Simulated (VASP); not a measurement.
KH in VASP 6.6.1, single-point calculation

INCAR

```
ENCUT = 520
PREC = Accurate
IVDW = 12
LASPH = .TRUE.
NELMIN = 4
LWAVE = .FALSE.
IBRION = -1
NELECT = 9
NELM = 120
ISMEAR = -1
ISIF = 2
GGA = PS
LCHARG = .FALSE.
NSW = 0
EDIFF = 1E-7
LREAL = .FALSE.
SIGMA = 0.02
NBANDS = 12
```

KPOINTS

```
KPOINTS created by Atomic Simulation Environment
0
Gamma
6 6 6
0 0 0
```

POSCAR

```
K  H
 1.0000000000000000
    -0.0300000000000000    3.1448999999999998    3.1507000000000001
     3.1305999999999998    0.0166000000000000    3.1040999999999999
     3.1274000000000002    3.0951000000000000    0.0197000000000000
 K   H
   1   1
Cartesian
  3.0881140199999999  2.9982427000000000  0.1375992400000000
  1.7281173200000000  1.5501624500000000  1.7127009000000000
```

The recommended PBE PAW datasets give the neutral cell 10 valence electrons.

Command

```
mpirun -np 1 vasp_std
```

**Question.** Predict the outcome of this run.

**Answer.** It converged. Results: pressure -6.0 GPa; largest force 0.10 eV/Å.

OSZICAR

```
N       E                     dE             d eps       ncg     rms          rms(c)
DAV:   1     0.419821112752E+02    0.41982E+02   -0.35322E+03  2688   0.576E+02
DAV:   2     0.863154363284E+00   -0.41119E+02   -0.40224E+02  3104   0.168E+02
DAV:   3    -0.107213033059E+01   -0.19353E+01   -0.19168E+01  4768   0.255E+01
DAV:   4    -0.110046104957E+01   -0.28331E-01   -0.28292E-01  3436   0.297E+00
DAV:   5    -0.110123747644E+01   -0.77643E-03   -0.77640E-03  4124   0.267E-01    0.190E+00
DAV:   6    -0.164680139483E+01   -0.54556E+00   -0.52589E-01  3400   0.240E+00    0.841E-01
DAV:   7    -0.164913004320E+01   -0.23286E-02   -0.18325E-02  3340   0.795E-01    0.361E-01
DAV:   8    -0.165002313394E+01   -0.89309E-03   -0.11797E-03  3400   0.279E-01    0.119E-01
DAV:   9    -0.165018493965E+01   -0.16181E-03   -0.15277E-04  3152   0.980E-02    0.262E-02
DAV:  10    -0.165019622338E+01   -0.11284E-04   -0.19416E-05  3696   0.384E-02    0.101E-02
DAV:  11    -0.165020222009E+01   -0.59967E-05   -0.47999E-06  3048   0.160E-02    0.194E-03
DAV:  12    -0.165020254524E+01   -0.32514E-06   -0.20945E-07  3412   0.333E-03    0.106E-03
DAV:  13    -0.165020258877E+01   -0.43535E-07   -0.10793E-07  3052   0.197E-03
   1 F= -.18374868E+01 E0= -.18336691E+01  d E =-.763536E-02
```

Standard output (part)

```
POSCAR found type information on POSCAR K H
 POSCAR found :  2 types and       2 ions
 LDA part: xc-table for (Slater+PW92), standard interpolation
 POSCAR, INCAR and KPOINTS ok, starting setup
 WAVECAR not read
 entering main loop
 the old and the new charge density differ
    0.190E+00
```

The cell is charged and sits in a uniform background.

On sound settings PBEsol gives a gap of 3.39 eV on its mesh and a pressure of -0.4 GPa for the intended cell.

Timing: the VASP run behind this (2 atoms in its input) took 29 s of wall time on one MPI rank of Intel Xeon 6975P-C. The host was shared with other jobs.
